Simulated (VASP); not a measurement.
Output of a VASP run:

File OSZICAR:
```
       N       E                     dE             d eps       ncg     rms          rms(c)
DAV:   1     0.549327807811E+03    0.54933E+03   -0.27637E+04 10452   0.522E+02
DAV:   2     0.276298123844E+02   -0.52170E+03   -0.50351E+03 13010   0.168E+02
DAV:   3    -0.544088068944E+01   -0.33071E+02   -0.32874E+02 11248   0.462E+01
DAV:   4    -0.599944531275E+01   -0.55856E+00   -0.55776E+00 11546   0.645E+00
DAV:   5    -0.601149399205E+01   -0.12049E-01   -0.12045E-01 11476   0.914E-01    0.122E+02
DAV:   6     0.140519122306E+02    0.20063E+02   -0.48928E+01 10284   0.364E+01    0.435E+01
DAV:   7     0.152360772864E+02    0.11842E+01   -0.16772E+01 10876   0.139E+01    0.951E+00
DAV:   8     0.152398451178E+02    0.37678E-02   -0.34904E-01 11160   0.160E+00    0.715E+00
DAV:   9     0.152072772407E+02   -0.32568E-01   -0.22736E-01 10702   0.130E+00    0.124E+00
DAV:  10     0.152097159696E+02    0.24387E-02   -0.28916E-02 10914   0.446E-01    0.531E-01
DAV:  11     0.152096837524E+02   -0.32217E-04   -0.12518E-03  7182   0.915E-02
   1 F= 0.15209684E+02 E0= 0.15209684E+02  d E =-.422440E-22
```

**OUTCAR**
```
------------------------ aborting loop because EDIFF is reached ----------------------------------------
  FORCE on cell =-STRESS in cart. coord.  units (eV):
  Direction    XX          YY          ZZ          XY          YZ          ZX
  --------------------------------------------------------------------------------------
  Total     -404.5896561   -404.5896580   -407.7651138      0.0000000     -0.0000000      0.0000000
  in kB    -1170.3786710  -1170.3786766  -1179.5644917      0.0000000     -0.0000000      0.0000000
  external PRESSURE =   -1173.4406131 kB  Pullay stress =       0.0000000 kB
  volume of cell :      553.86
      direct lattice vectors                 reciprocal lattice vectors
     4.225010000  0.000000000  0.000000000     0.236685830  0.136650628  0.000000000
    -2.112505000  3.658966000  0.000000000     0.000000000  0.273301255  0.000000000
     0.000000000  0.000000000 35.827198000     0.000000000  0.000000000  0.027911756
  FREE ENERGIE OF THE ION-ELECTRON SYSTEM (eV)
  ---------------------------------------------------
  free  energy   TOTEN  =        15.2096837524 eV

  energy  without entropy=       15.2096837524  energy(sigma->0) =       15.20968375
```
(Selected blocks of OUTCAR.)

### POSCAR
```
CdI2
1
    4.2250100000     0.0000000000     0.0000000000
   -2.1125050000     3.6589660000     0.0000000000
    0.0000000000     0.0000000000    35.8271980000
Cd I
5 10
Direct
  0.6666670000   0.3333330000   0.8001500000
  0.3333330000   0.6666670000   0.1998500000
  0.0000000000   0.0000000000   0.4000600000
  0.0000000000   0.0000000000   0.5999400000
  0.0000000000   0.0000000000   0.0000000000
  0.6666670000   0.3333330000   0.9526800000
  0.3333330000   0.6666670000   0.0473200000
  0.6666670000   0.3333330000   0.1525600000
  0.3333330000   0.6666670000   0.8474400000
  0.3333330000   0.6666670000   0.4473100000
  0.6666670000   0.3333330000   0.5526900000
  0.6666670000   0.3333330000   0.3526800000
  0.3333330000   0.6666670000   0.6473200000
  0.0000000000   0.0000000000   0.7528000000
  0.0000000000   0.0000000000   0.2472000000
```

Question: Write an INCAR and KPOINTS that could have produced this output.

Answer: Several could match; the one computed here: the input of the run itself, PBE GGA, plane waves, VASP's PBE PAW potentials (set 64).

File KPOINTS:
```
Automatic mesh
0
Gamma
8 8 8
0 0 0
```

**INCAR**
```
! general
SYSTEM  = CdI2
PREC    = Accurate
ENCUT   = 150   ! plane-wave cut-off (eV)
LREAL   = Auto   ! projection in real space or not
LASPH   = .TRUE.   ! aspherical one-centre terms

! electronic loop
EDIFF   = 1E-03
NELM    = 100   ! most electronic steps
ALGO    = Normal   ! blocked Davidson
LMAXMIX = 4   ! l cut-off of mixed one-centre charges

! smearing
ISMEAR  = 0
SIGMA   = 0.02   ! width (eV)

! functional
GGA     = PE   ! PBE

! ions
ISIF    = 2

! output
LWAVE   = .FALSE.
LCHARG  = .FALSE.
```

POTCAR, in this order: Cd I (PBE.64 set). Program: vasp_std.

At this cut-off the stress carries a Pulay error, which pulls relaxed volumes low.

The structure comes from a computed database's CdI2 entry; how it stands against other phases isn't given here. The cell was not relaxed at this level. The run is one of a series of settings (EDIFF = 1E-03, ENCUT = 150, KPOINTS 8×8×8 Γ-centred mesh against the base run), some of them coarse on purpose.
